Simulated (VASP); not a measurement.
A periodic (001) film of C (diamond) without surfaces, strained in plane along a face diagonal of the cubic cell. The in-plane axis at right angles to it is held at its unstrained length, and the normal axis and ions are relaxed with PBEsol. Gaps from mBJ in VASP (PAW), over mesh and path in the film cell's folded zone.

| strain (%) | gap (eV) |
|---|---|
| -1 | 4.886 |
| +1 | 4.750 |

Task: Take the line through the two rows and predict the gap at -2 %.

Result: The slope is -0.068 eV per cent, which gives 4.818 + (-0.068)(-2) = 4.95 eV. The run gave 4.78 eV, -0.17 eV from the line, so the dependence isn't linear over this range; another valley or band may have taken over.

The compound is C in the diamond structure.
